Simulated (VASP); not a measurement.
**BeB3: single point with PBE**

BeB3:

```
Be B
1.0
     2.91946    0.00000    0.00000
     0.00000    2.91946    0.00000
     0.00000    0.00000    2.91946
Be B
1 3
Direct
  0.00000 0.00000 0.00000
  0.00000 0.50000 0.50000
  0.50000 0.50000 0.00000
  0.50000 0.00000 0.50000
```

The cell was built by a generator and needn't be a form met in nature.

The cell isn't the ideal one: species swapped into the CeTl3 type (Pm-3m, No. 221).

```yaml
Program: VASP 6.6.1
Task: single point
Functional: PBE
Potentials_or_basis: VASP PAW PBE potentials, release 64 (Be, B)
Cutoff: 520 eV
k_mesh: 6 × 6 × 6
Occupations: gaussian, width 0.1 eV
Spin: no spin polarisation
Dipole_correction: no
Further_INCAR_settings: ALGO = Normal; EDIFF = 1e-06; NBANDS = 14
```

- Pressure: 0.0 GPa
- Band gap on the k mesh: none (metal or under the smearing width)

Levels at points of the mesh, in eV from the Fermi level:
| k point | band 2 | band 3 | band 4 | band 5 | band 6 | band 7 | band 8 | band 9 |
| --- | --- | --- | --- | --- | --- | --- | --- | --- |
| (0.00, 0.00, 0.00) | -5.80 | -5.80 | -5.80 | 0.10 | 0.10 | 3.67 | 6.28 | 6.28 |
| (0.50, 0.00, 0.00) | -13.14 | -2.30 | -2.30 | -1.05 | -1.05 | 0.77 | 1.84 | 4.28 |
| (0.50, 0.50, 0.00) | -10.52 | -10.52 | -9.02 | 1.69 | 1.70 | 1.70 | 4.96 | 5.60 |
| (0.50, 0.50, 0.50) | -8.35 | -8.35 | -8.35 | -5.13 | -5.13 | -5.13 | 0.46 | 12.89 |

Wall time 2.8 s on 1 thread of Intel(R) Xeon(R) 6975P-C (Granite Rapids) (shared host), peak memory 0.13 GiB.
